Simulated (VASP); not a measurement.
Level of theory: PBE GGA with D3 dispersion (Becke-Johnson damping), VASP's PBE PAW potentials (set 64) (plane waves; VASP).

Input for VASP

INCAR:
```
SYSTEM = Hg atom
PREC = Normal
ENCUT = 520
EDIFF = 1E-6
NELM = 200
ALGO = All
LREAL = .FALSE.
LASPH = .TRUE.
ISMEAR = 0
SIGMA = 0.01
GGA = PE
IVDW = 12
LMAXMIX = 6
ISPIN = 2
MAGMOM = 0
LORBIT = 10
LWAVE = .FALSE.
LCHARG = .FALSE.
ISYM = 0
NUPDOWN = 0
```

**KPOINTS**
```
Automatic
0
Gamma
 1 1 1
```

**POSCAR**
```
Hg atom
1.0
 12.0000000000   0.0000000000   0.0000000000
  0.0000000000  12.5000000000   0.0000000000
  0.0000000000   0.0000000000  13.0000000000
Hg
1
direct
  0.0000000000   0.0000000000   0.0000000000
```

POTCAR, in this order: Hg (PBE.64 set). Program: vasp_gam. Read from the step before: WAVECAR.

The resulting files:

File OUTCAR:
```
 ion  position               nearest neighbor table
   1  0.000  0.000  0.000-
 Subroutine IBZKPT returns following result:
 Found      1 irreducible k-points:

 Following reciprocal coordinates:
            Coordinates               Weight
  0.000000  0.000000  0.000000      1.000000
   k-points           NKPTS =      1   k-points in BZ     NKDIM =      1   number of bands    NBANDS=     10
   number of dos      NEDOS =    301   number of ions     NIONS =      1
   total plane-waves  NPLWV = 392000
   dimension x,y,z NGX =    70 NGY =   70 NGZ =   80
   dimension x,y,z NGXF=   140 NGYF=  140 NGZF=  160
   ions per type =               1
   PREC   = normal    normal or accurate (medium, high low for compatibility)
   ISTART =      1    job   : 0-new  1-cont  2-samecut
   ICHARG =      0    charge: 1-file 2-atom 10-const
   ISPIN  =      2    spin polarized calculation?
   LNONCOLLINEAR =      F non collinear calculations
   LSORBIT =      F    spin-orbit coupling
   INIWAV =      1    electr: 0-lowe 1-rand  2-diag
   ENCUT  =  520.0 eV  38.22 Ry    6.18 a.u.  22.31 23.24 24.17*2*pi/ulx,y,z
   NELM   =    200;   NELMIN=  2; NELMDL=  0     # of ELM steps
   EDIFF  = 0.1E-05   stopping-criterion for ELM
   LREAL  =      F    real-space projection
...
```

### OSZICAR
```
       N       E                     dE             d eps       ncg     rms           ort
SDA:   1    -0.106862785522E-01   -0.10686E-01    0.00000E+00    10   0.746E-09   0.000E+00
SDA:   2    -0.106862841458E-01   -0.55936E-08   -0.57211E-08    10   0.202E-07  -0.341E-08
   1 F= -.10955145E-01 E0= -.10955145E-01  d E =-.185408E-18  mag=    -0.0000
```

OUTCAR:
```
------------------------ aborting loop because EDIFF is reached ----------------------------------------
 Edisp (eV)   -0.00027
  FORCE on cell =-STRESS in cart. coord.  units (eV):
  Direction    XX          YY          ZZ          XY          YZ          ZX
  --------------------------------------------------------------------------------------
  Total      -0.01531    -0.01356    -0.01605     0.00001     0.00000    -0.00001
  in kB      -0.01258    -0.01114    -0.01319     0.00001     0.00000    -0.00001
  external pressure =       -0.01 kB  Pullay stress =        0.00 kB
  volume of cell :     1950.00
      direct lattice vectors                 reciprocal lattice vectors
    12.000000000  0.000000000  0.000000000     0.083333333  0.000000000  0.000000000
     0.000000000 12.500000000  0.000000000     0.000000000  0.080000000  0.000000000
     0.000000000  0.000000000 13.000000000     0.000000000  0.000000000  0.076923077
 POSITION                                       TOTAL-FORCE (eV/Angst)
 -----------------------------------------------------------------------------------
      0.00000      0.00000      0.00000         0.000049      0.000100     -0.000039
 -----------------------------------------------------------------------------------
    total drift:                                0.000049      0.000100     -0.000039
  FREE ENERGIE OF THE ION-ELECTRON SYSTEM (eV)
  ---------------------------------------------------
  free  energy   TOTEN  =        -0.0109551451 eV

  energy  without entropy=       -0.0109551451  energy(sigma->0) =       -0.01095515

 total charge

# of ion       s       p       d       tot
------------------------------------------
    1        1.062   0.000   9.376  10.438

 magnetization (x)

# of ion       s       p       d       tot
------------------------------------------
    1       -0.000  -0.000   0.000  -0.000
```
(Selected blocks of OUTCAR.)

OUTCAR:
```
 val. band max:       -6.7336891813   @ k =   0.0000   0.0000   0.0000

 cond. band min:      -0.9575016986   @ k =   0.0000   0.0000   0.0000


 Fermi energy:        -6.6721668507

 spin component 1

 k-point     1 :       0.0000    0.0000    0.0000
  band No.  band energies     occupation
      1      -9.7775      1.00000
      2      -9.7775      1.00000
      3      -9.7775      1.00000
      4      -9.7775      1.00000
      5      -9.7775      1.00000
      6      -6.7337      1.00000
      7      -0.9575      0.00000
      8      -0.9537      0.00000
      9      -0.9487      0.00000
     10      -0.1102      0.00000

 Fermi energy:        -6.6721668507

 spin component 2

 k-point     1 :       0.0000    0.0000    0.0000
  band No.  band energies     occupation
      1      -9.7775      1.00000
      2      -9.7775      1.00000
      3      -9.7775      1.00000
      4      -9.7775      1.00000
      5      -9.7775      1.00000
      6      -6.7337      1.00000
      7      -0.9575      0.00000
      8      -0.9537      0.00000
      9      -0.9487      0.00000
     10      -0.1102      0.00000
```

The atom is in its closed-shell ground state, 5d¹⁰ 6s². Unless said otherwise, spin-orbit coupling is left out, though it shifts the bands of the heavy elements here.

The cell is a free atom in a box.
